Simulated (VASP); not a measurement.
# LuAl3N4 (F-43m) in VASP: notebook

The runs below take LuAl3N4 through relaxation of cell and atoms, with PBE.

All numbers are computed with VASP 6.6.1; they aren't measurements. Logs are shortened: lines on timing, memory, paths and dates and some standing lists are left out, and cuts for length are marked.

### Step 1. The structure

Symmetry: F-43m, No. 216, cubic system. The conventional cell has a = 8.026 Å, b = 8.026 Å, c = 8.026 Å, α = 90.00°, β = 90.00°, γ = 90.00°. Around Lu (site symmetry -43m) lie 12 N at 3.30 Å and 8 Al at 3.48 Å. Around Al (site symmetry -43m) lie 12 N at 3.36 Å and 4 Lu at 3.48 Å and 4 Al at 3.48 Å. Al (site symmetry -43m) is surrounded by 4 N at 1.91 Å. Al (site symmetry -43m) is surrounded by 4 N at 1.57 Å. N (site symmetry 3m) is surrounded by 1 Al at 1.57 Å.

The cell was built by a generator and needn't be a form met in nature.

### Step 2. Relaxation of cell and atoms, PBE

File INCAR:

```
PREC     = Normal         # precision mode
ENCUT    = 520            # plane-wave cutoff, eV
EDIFF    = 1E-4           # SCF threshold, eV
ISMEAR   = 0              # smearing method
SIGMA    = 0.15           # smearing width, eV
LREAL    = F              # projectors in reciprocal space
LASPH    = T              # aspherical terms in the spheres
NELM     = 60             # most SCF steps
ALGO     = Fast           # electronic algorithm
ISIF     = 3              # what is computed and relaxed
LWAVE    = F              # write WAVECAR
LCHARG   = F              # write CHGCAR
GGA      = PE             # functional
IBRION   = 2              # ionic algorithm
NSW      = 24             # ionic steps
EDIFFG   = -0.08          # ionic threshold
```

File KPOINTS:

```
Automatic mesh
0
Gamma
  3 3 3
```

File POSCAR:

```
LuAl3N4
1.0
    0.0000000000      4.0132478300      4.0132478300
    4.0132478300      0.0000000000      4.0132478300
    4.0132478300      4.0132478300      0.0000000000
Lu Al N
1 3 4
Direct
    0.2500000000      0.2500000000      0.2500000000
    0.5000000000      0.5000000000      0.5000000000
    0.7500000000      0.7500000000      0.7500000000
    0.0000000000      0.0000000000      0.0000000000
    0.8870466900      0.3388599300      0.8870466900
    0.8870466900      0.8870466900      0.8870466900
    0.3388599300      0.8870466900      0.8870466900
    0.8870466900      0.8870466900      0.3388599300
```

Potentials or basis: VASP PAW PBE potentials, release 64 (Lu, Al, N).

Launch:

```console
> cat potpaw_PBE.64/Lu/POTCAR potpaw_PBE.64/Al/POTCAR potpaw_PBE.64/N/POTCAR > POTCAR
> mpirun -np 4 vasp_std > vasp.out
```

OUTCAR:

```text
PREC = Normal
   ENCUT = 520
   EDIFF = 1E-4
   ISMEAR = 0
   LREAL = F
   LASPH = T
   NELM = 60
   ISIF = 3
   GGA = PE
   IBRION = 2
   NSW = 24
   EDIFFG = -0.08

 ion  position               nearest neighbor table
   1  0.250  0.250  0.250-   4 3.48   4 3.48   4 3.48   2 3.48   2 3.48   2 3.48   4 3.48   2 3.48

   2  0.500  0.500  0.500-   1 3.48   1 3.48   1 3.48   1 3.48
   3  0.750  0.750  0.750-   6 1.91   5 1.91   7 1.91   8 1.91
   4  0.000  0.000  0.000-   5 1.57   7 1.57   8 1.57   6 1.57   1 3.48   1 3.48   1 3.48   1 3.48

   5  0.887  0.339  0.887-   4 1.57   3 1.91
   6  0.887  0.887  0.887-   4 1.57   3 1.91
   7  0.339  0.887  0.887-   4 1.57   3 1.91
   8  0.887  0.887  0.339-   4 1.57   3 1.91

  LATTYP: Found a face centered cubic cell.
 ALAT       =     8.0264956600

  Lattice vectors:

 A1 = (   0.0000000000,   4.0132478300,   4.0132478300)
 A2 = (   4.0132478300,   0.0000000000,   4.0132478300)
 A3 = (   4.0132478300,   4.0132478300,   0.0000000000)

Analysis of symmetry for initial positions (statically):
=====================================================================
 Subroutine PRICEL returns:
 Original cell was already a primitive cell.

 Routine SETGRP: Setting up the symmetry group for a
 face centered cubic supercell.

 Subroutine GETGRP returns: Found 24 space group operations
 (whereof 24 operations were pure point group operations)
 out of a pool of 48 trial point group operations.

The static configuration has the point symmetry T_d .

Analysis of symmetry for dynamics (positions and initial velocities):
=====================================================================
 Subroutine PRICEL returns:
 Original cell was already a primitive cell.

 Routine SETGRP: Setting up the symmetry group for a
 face centered cubic supercell.

 Subroutine GETGRP returns: Found 24 space group operations
 (whereof 24 operations were pure point group operations)
 out of a pool of 48 trial point group operations.

The dynamic configuration has the point symmetry T_d .

 Subroutine INISYM returns: Found 24 space group operations
 (whereof 24 operations are pure point group operations),
 and found     1 'primitive' translations

----------------------------------------------------------------------------------------

                                     Primitive cell

  volume of cell :     129.2760

  direct lattice vectors                    reciprocal lattice vectors
     0.000000000  4.013247830  4.013247830    -0.124587372  0.124587372  0.124587372
     4.013247830  0.000000000  4.013247830     0.124587372 -0.124587372  0.124587372
     4.013247830  4.013247830  0.000000000     0.124587372  0.124587372 -0.124587372

  length of vectors
[... 62 lines left out ...]
   NGXF,Y,Z  is equivalent  to a cutoff of  18.75, 18.75, 18.75 a.u.
 SYSTEM =  unknown system
   PREC   = normal    normal or accurate (medium, high low for compatibility)
   ISTART =      0    job   : 0-new  1-cont  2-samecut
   ICHARG =      2    charge: 1-file 2-atom 10-const
   ISPIN  =      1    spin polarized calculation?
   LNONCOLLINEAR =      F non collinear calculations
   LSORBIT =      F    spin-orbit coupling
   LASPH  =      T    aspherical Exc in radial PAW
   ENCUT  =  520.0 eV  38.22 Ry    6.18 a.u.  10.55 10.55 10.55*2*pi/ulx,y,z
   NELM   =     60;   NELMIN=  2; NELMDL= -5     # of ELM steps
   EDIFF  = 0.1E-03   stopping-criterion for ELM
   LREAL  =      F    real-space projection
   EDIFFG = -.8E-01   stopping-criterion for IOM
   NSW    =     24    number of steps for IOM
   IBRION =      2    ionic relax: 0-MD 1-quasi-New 2-CG
   NFREE  =      1    steps in history (QN), initial steepest desc. (CG)
   ISIF   =      3    stress and relaxation
   ISYM   =      2    0-nonsym 1-usesym 2-fastsym
   POTIM  = 0.5000    time-step for ionic-motion
   TEBEG  =    0.0;   TEEND  =   0.0 temperature during run
   PSTRESS=    0.0 pullay stress
   NELECT =      54.0000    total number of electrons
   NUPDOWN=      -1.0000    fix difference up-down
   EMIN   =  10.00;   EMAX   =-10.00  energy-range for DOS
   EFERMI =   0.00;   METHOD = LEGACY
   ISMEAR =     0;   SIGMA  =   0.15  broadening in eV -4-tet -1-fermi 0-gaus
   EFERMI_NEDOS =   21; number of points for ismear=-14 and -15
   IALGO  =     68    algorithm
   IMIX   =      4    mixing-type and parameters
     AMIX     =   0.40;   BMIX     =  1.00
     AMIX_MAG =   1.60;   BMIX_MAG =  1.00
  volume/ion in A,a.u.               =      16.16       109.05
  Fermi-wavevector in a.u.,A,eV,Ry     =   1.223771  2.312592 20.376291  1.497615
  Thomas-Fermi vector in A             =   2.358870
   LORBIT       =      0    0 simple, 1 ext, 2 COOP (PROOUT), +10 PAW based schemes
   GGA     = PE    functional components
   LHFCALC =     F    Hartree Fock is set to
   AEXX    =    0.0000 exact exchange contribution
   IVDW    =     0    specifies the selected vdW correction
   LEPSILON=     F    determine dielectric tensor
   LRPA    =     F    only Hartree local field effects (RPA)
 conjugate gradient relaxation of ions
 non-spin polarized calculation
 RMM-DIIS sequential band-by-band and
 Gauss-broadening in eV      SIGMA  =   0.15
  energy-cutoff  :      520.00
  volume of cell :      129.28
 maximum number of plane-waves:      3498
   NGX = 21   NGY = 21   NGZ = 21

--------------------------------------- Ionic step        1  -------------------------------------------

 number of electron      54.0000009 magnetization

 Free energy of the ion-electron system (eV)
  ---------------------------------------------------
  ext. energy  EPLUGINS =         0.00000000
  ---------------------------------------------------
  free energy    TOTEN  =       -42.18680914 eV

  energy without entropy =      -42.11185047  energy(sigma->0) =      -42.14932980

 E-fermi :   3.3876     XC(G=0):  -9.7287

 val. band max:        3.1747131797   @ k =   0.3333   0.0000   0.0000
 cond. band min:       3.3952041531   @ k =   0.3333   0.3333   0.0000
 fundamental gap:      0.2204909734
 Fermi energy:         3.3875563960

 k-point     1 :       0.0000    0.0000    0.0000
  band No.  band energies     occupation
      1     -54.7275      2.00000
      2     -25.2723      2.00000
      3     -25.2723      2.00000
      4     -25.2723      2.00000
      5     -11.4707      2.00000
      6      -9.2034      2.00000
[... 338 lines left out ...]
--------------------------------------- Ionic step        6  -------------------------------------------

 number of electron      53.9999952 magnetization

 Free energy of the ion-electron system (eV)
  ---------------------------------------------------
  ext. energy  EPLUGINS =         0.00000000
  ---------------------------------------------------
  free energy    TOTEN  =       -45.05936729 eV

  energy without entropy =      -44.98747545  energy(sigma->0) =      -45.02342137

 E-fermi :   3.1187     XC(G=0):  -9.5482

 val. band max:        2.9968993802   @ k =   0.3333   0.3333   0.0000
 cond. band min:       3.1772047596   @ k =  -0.3333   0.3333   0.0000
 fundamental gap:      0.1803053794
 Fermi energy:         3.1186907261

 k-point     1 :       0.0000    0.0000    0.0000
  band No.  band energies     occupation
      1     -55.1766      2.00000
      2     -25.7184      2.00000
      3     -25.7184      2.00000
      4     -25.7184      2.00000
      5     -11.4313      2.00000
      6      -9.5000      2.00000
[... 164 lines left out ...]
  FREE ENERGIE OF THE ION-ELECTRON SYSTEM (eV)
  ---------------------------------------------------
  free  energy   TOTEN  =       -45.0593672929 eV

  energy  without entropy=      -44.9874754492  energy(sigma->0) =      -45.02342137

 reached required accuracy - stopping structural energy minimisation
```

OSZICAR:

```text
N       E                     dE             d eps       ncg     rms          rms(c)
DAV:   1     0.415690661359E+03    0.41569E+03   -0.22734E+04   352   0.418E+03
DAV:   2     0.128893873734E+02   -0.40280E+03   -0.38893E+03   328   0.697E+02
DAV:   3    -0.569963717802E+02   -0.69886E+02   -0.68343E+02   320   0.159E+02
DAV:   4    -0.627808204423E+02   -0.57844E+01   -0.57473E+01   376   0.437E+01
[... 156 lines left out ...]
       N       E                     dE             d eps       ncg     rms          rms(c)
DAV:   1    -0.450599033268E+02   -0.10052E-02   -0.15649E-01   304   0.230E+00    0.191E-01
RMM:   2    -0.450595134329E+02    0.38989E-03   -0.49779E-03   306   0.482E-01    0.896E-02
RMM:   3    -0.450594043968E+02    0.10904E-03   -0.91939E-04   275   0.174E-01    0.545E-02
RMM:   4    -0.450593672929E+02    0.37104E-04   -0.25839E-04   220   0.112E-01
   6 F= -.45059367E+02 E0= -.45023421E+02  d E =-.287256E+01
```

CONTCAR:

```text
LuAl3N4
   1.00000000000000
    -0.0000000000000000    4.0755502402658514    4.0755502402658514
     4.0755502402658514   -0.0000000000000000    4.0755502402658514
     4.0755502402658514    4.0755502402658514    0.0000000000000000
  Lu              Al              N
     1     3     4
Direct
     0.2500000000000000    0.2500000000000000    0.2500000000000000
     0.5000000000000000    0.5000000000000000    0.5000000000000000
     0.7500000000000000    0.7500000000000000    0.7500000000000000
     0.0000000000000000    0.0000000000000000    0.0000000000000000
     0.8753446364902722    0.3739660905291762    0.8753446364902722
     0.8753446364902722    0.8753446364902722    0.8753446364902722
     0.3739660905291762    0.8753446364902722    0.8753446364902722
     0.8753446364902723    0.8753446364902722    0.3739660905291762

  0.00000000E+00  0.00000000E+00  0.00000000E+00
  0.00000000E+00  0.00000000E+00  0.00000000E+00
  0.00000000E+00  0.00000000E+00  0.00000000E+00
  0.00000000E+00  0.00000000E+00  0.00000000E+00
  0.00000000E+00  0.00000000E+00  0.00000000E+00
  0.00000000E+00  0.00000000E+00  0.00000000E+00
  0.00000000E+00  0.00000000E+00  0.00000000E+00
  0.00000000E+00  0.00000000E+00  0.00000000E+00
```

Run time: 37 s. Hardware: 4 MPI ranks of Intel Xeon 6975P-C (Granite Rapids), shared host; peak memory 0.13 GiB.

Results:

```
Free energy                            : -45.0594 eV
Relaxed volume                         : 16.92 Å³/atom
Relaxed cell                           : a = 5.764 Å, b = 5.764 Å, c = 5.764 Å, α = 60.00°, β = 60.00°, γ = 60.00°
Space group after relaxing (to 0.05 Å) : F-43m (No. 216)
Energy gained by relaxing              : 359.1 meV/atom
Ionic steps                            : 6
Pressure after relaxing                : 0.6 GPa
Largest force after relaxing           : 0.040 eV/Å
Band gap on the k mesh                 : none (metal or under the smearing width)
```

Forces in eV/Å, atoms in the order of the input:
```
Lu   0.000  0.000  0.000
Al   0.000  0.000  0.000
Al   0.000  0.000  0.000
Al   0.000  0.000  0.000
N    0.023 -0.023  0.023
N   -0.023 -0.023 -0.023
N   -0.023  0.023  0.023
N    0.023  0.023 -0.023
```

The path:
```
step  energy change (eV)  largest force (eV/Å)  pressure (GPa)  volume (Å³)
   1              0.0000               11.2796           12.30       129.28
   2             12.9122               23.6736           20.88       153.90
   3              2.3275                1.6829           -4.40       136.79
   4             -0.8168                0.3379            0.44       135.71
   5             -2.8722                0.1140            0.29       135.52
   6             -2.8726                0.0400            0.61       135.39
```

Final structure:
```
Lu Al N
1.0
     0.00000    4.07555    4.07555
     4.07555    0.00000    4.07555
     4.07555    4.07555    0.00000
Lu Al N
1 3 4
Cartesian
  2.0378 2.0378 2.0378
  4.0756 4.0756 4.0756
  6.1133 6.1133 6.1133
  0.0000 0.0000 0.0000
  5.0916 7.1350 5.0916
  7.1350 7.1350 7.1350
  7.1350 5.0916 5.0916
  5.0916 5.0916 7.1350
```

Caveat: the k mesh is coarse (spacing up to 0.45 Å⁻¹), so the values aren't converged; the relaxation stopped at a loose force limit of 0.08 eV/Å, so its end isn't a converged minimum. The run has no spin-orbit coupling, so splittings on Lu are missing.

### Step 3. Relaxation of cell and atoms, PBE

This run uses another cell than the first one, of 11.29 Å³/atom, 0.698 times its volume.

INCAR is that of step 2.

KPOINTS is that of step 2.

File POSCAR:

```
LuAl3N4
1.0
    4.4862155000      0.0000000000      0.0000000000
    0.0000000000      4.4862155000      0.0000000000
    0.0000000000      0.0000000000      4.4862155000
Lu Al N
1 3 4
Direct
    0.0000000000      0.0000000000      0.0000000000
    0.0000000000      0.5000000000      0.5000000000
    0.5000000000      0.0000000000      0.5000000000
    0.5000000000      0.5000000000      0.0000000000
    0.5000000000      0.5000000000      0.5000000000
    0.5000000000      0.0000000000      0.0000000000
    0.0000000000      0.0000000000      0.5000000000
    0.0000000000      0.5000000000      0.0000000000
```

Potentials or basis: VASP PAW PBE potentials, release 64 (Lu, Al, N).

Launch:

```console
> cat potpaw_PBE.64/Lu/POTCAR potpaw_PBE.64/Al/POTCAR potpaw_PBE.64/N/POTCAR > POTCAR
> mpirun -np 4 vasp_std > vasp.out
```

Wall time 86 s (4 MPI ranks of Intel Xeon 6975P-C (Granite Rapids), shared host); peak memory 0.12 GiB.

Results (log left out):

* Free energy: -57.1193 eV
* Relaxed volume: 10.14 Å³/atom
* Relaxed cell: a = 4.329 Å, b = 4.329 Å, c = 4.329 Å, α = 90.00°, β = 90.00°, γ = 90.00°
* Space group after relaxing (to 0.05 Å): Pm-3m (No. 221)
* Energy gained by relaxing: 67.2 meV/atom
* Ionic steps: 13
* Pressure after relaxing: 0.7 GPa
* Band gap on the k mesh: 1.44 eV, direct

Step by step:
```tsv
step	energy change (eV)	largest force (eV/Å)	pressure (GPa)	volume (Å³)
1	0.0000	0.0000	-21.61	90.29
2	2306.4498	0.0000	176.75	71.82
3	892.5629	0.0000	-1007.34	87.67
4	41.6543	0.0000	-447.08	73.70
5	0.2612	0.0000	34.84	72.34
6	0.1925	0.0000	34.66	72.68
7	0.1009	0.0000	29.34	73.19
8	0.8744	0.0000	-13.56	88.57
9	-0.5151	0.0000	-3.41	82.83
10	-0.5371	0.0000	-7.18	81.67
11	-0.3956	0.0000	12.74	77.35
12	-0.5178	0.0000	14.85	80.04
13	-0.5373	0.0000	0.66	81.12
```

Final structure:
```yaml
crystal:
  lattice:
    - [4.32897, 0.00000, 0.00000]
    - [0.00000, 4.32897, 0.00000]
    - [0.00000, 0.00000, 4.32897]
  atoms:
    - { symbol: Lu, position: [0.00000, 0.00000, 0.00000] }
    - { symbol: Al, position: [0.00000, 0.50000, 0.50000] }
    - { symbol: Al, position: [0.50000, 0.00000, 0.50000] }
    - { symbol: Al, position: [0.50000, 0.50000, 0.00000] }
    - { symbol: N, position: [0.50000, 0.50000, 0.50000] }
    - { symbol: N, position: [0.50000, 0.00000, 0.00000] }
    - { symbol: N, position: [0.00000, 0.00000, 0.50000] }
    - { symbol: N, position: [0.00000, 0.50000, 0.00000] }
```

Levels at points of the mesh, in eV from the valence-band top:
```csv
k point,band 23,band 24,band 25,band 26,band 27,band 28,band 29,band 30,band 31,band 32
"(0.00, 0.00, 0.00)",-2.13,-2.13,0.00,0.00,0.00,1.44,1.44,2.00,2.00,2.00
```

Caveat: the k mesh is coarse (spacing up to 0.47 Å⁻¹), so the values aren't converged; spin-orbit coupling is left out, which moves the levels of the heavy elements; the relaxation stopped at a loose force limit of 0.08 eV/Å, so its end isn't a converged minimum. Expect the measured gap to be larger: semilocal functionals such as PBE lack the derivative discontinuity.
